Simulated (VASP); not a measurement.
Level of theory: optB88-vdW, VASP's PBE PAW potentials (set 64) (plane waves; VASP 6.6.1).

Input for VASP

INCAR:
```
AGGAC=0.0
ALGO=Normal
EDIFF=1E-7
ENCUT=520
GGA=BO
ICHARG=11
ISMEAR=0
LASPH=.TRUE.
LCHARG=.FALSE.
LMAXMIX=4
LORBIT=11
LREAL=.FALSE.
LUSE_VDW=.TRUE.
LWAVE=.FALSE.
NELM=100
PARAM1=0.1833333333
PARAM2=0.22
PREC=Accurate
SIGMA=0.05
SYSTEM=TiSe2
```

### KPOINTS
```
k-points along high-symmetry lines
10
Line-mode
Reciprocal
  0.000000   0.000000   0.000000 ! GAMMA
  0.500000  -0.000000   0.000000 ! M

  0.500000  -0.000000   0.000000 ! M
  0.333333   0.333333   0.000000 ! K

  0.333333   0.333333   0.000000 ! K
  0.000000   0.000000   0.000000 ! GAMMA

  0.000000   0.000000   0.000000 ! GAMMA
  0.000000   0.000000   0.500000 ! A

  0.000000   0.000000   0.500000 ! A
  0.500000  -0.000000   0.500000 ! L

  0.500000  -0.000000   0.500000 ! L
  0.333333   0.333333   0.500000 ! H

  0.333333   0.333333   0.500000 ! H
  0.000000   0.000000   0.500000 ! A

  0.500000  -0.000000   0.500000 ! L
  0.500000  -0.000000   0.000000 ! M

  0.333333   0.333333   0.500000 ! H
  0.333333   0.333333   0.000000 ! K
```

### POSCAR
```
TiSe2
6.0265750
  0.2946101961  -0.5102798399   0.0000000000
  0.2946101961   0.5102798399   0.0000000000
  0.0000000000   0.0000000000   0.9999999476
Ti Se
1 2
Direct
  0.0000000000   0.0000000000   0.0000000000
  0.3333330000   0.6666670000   0.2562095882
  0.6666670000   0.3333330000   0.7437904118
```

POTCAR, in this order: Ti_sv Se (PBE.64 set). Program: vasp_std. Read from the step before: CHGCAR.

Output of the run:

### OSZICAR
```
       N       E                     dE             d eps       ncg     rms          rms(c)
DAV:   1     0.199087905744E+03    0.19909E+03   -0.11882E+04  2880   0.147E+03
DAV:   2     0.529417552190E+01   -0.19379E+03   -0.19213E+03  3392   0.368E+02
DAV:   3    -0.107449751928E+02   -0.16039E+02   -0.15505E+02  4664   0.972E+01
DAV:   4    -0.112039945640E+02   -0.45902E+00   -0.45436E+00  3408   0.161E+01
DAV:   5    -0.112244748966E+02   -0.20480E-01   -0.20427E-01  4392   0.265E+00
DAV:   6    -0.112247374357E+02   -0.26254E-03   -0.26247E-03  3424   0.266E-01
DAV:   7    -0.112247463322E+02   -0.88965E-05   -0.88956E-05  4512   0.341E-02
DAV:   8    -0.112247463954E+02   -0.63216E-07   -0.62704E-07  3376   0.342E-03
   1 F= -.11224746E+02 E0= -.11222393E+02  d E =-.470730E-02
```

OUTCAR:
```
 val. band max:        4.7738183974   @ k =   0.0000   0.0000   0.5000

 cond. band min:       4.7799761711   @ k =   0.0000   0.0000   0.4444



 k-point     1 :       0.0000    0.0000    0.0000
  band No.  band energies     occupation
      1     -53.0280      2.00000
      2     -29.3539      2.00000
      3     -29.3468      2.00000
      4     -29.3467      2.00000
      5      -9.3277      2.00000
      6      -7.9678      2.00000
      7      -0.6694      2.00000
      8       2.2614      2.00000
      9       2.2614      2.00000
     10       4.7216      1.86612
     11       4.9514      0.00000
     12       4.9514      0.00000
     13       4.9949      0.00000
     14       4.9949      0.00000
     15       5.1565      0.00000
     16       7.7161      0.00000

 k-point     2 :       0.0556    0.0000    0.0000
  band No.  band energies     occupation
      1     -53.0278      2.00000
      2     -29.3533      2.00000
      3     -29.3492      2.00000
      4     -29.3473      2.00000
      5      -9.2955      2.00000
      6      -7.9568      2.00000
      7      -0.6256      2.00000
      8       2.1837      2.00000
      9       2.2707      2.00000
     10       4.4749      2.00000
     11       4.6255      1.99998
     12       4.7169      1.89788
     13       5.0645      0.00000
     14       5.2938      0.00000
     15       5.3360      0.00000
     16       7.6242      0.00000

 k-point     3 :       0.1111    0.0000    0.0000
  band No.  band energies     occupation
      1     -53.0272      2.00000
      2     -29.3564      2.00000
      3     -29.3518      2.00000
      4     -29.3489      2.00000
      5      -9.2007      2.00000
      6      -7.9251      2.00000
      7      -0.4958      2.00000
      8       1.9798      2.00000
      9       2.2958      2.00000
     10       3.7613      2.00000
     11       4.2806      2.00000
     12       4.6439      1.99978
     13       5.0236      0.00000
     14       5.5137      0.00000
...
```

The density is held fixed in this step, so its total energy and stress have no physical meaning.

The compound is TiSe2 in the 1T layered structure. It was relaxed first.
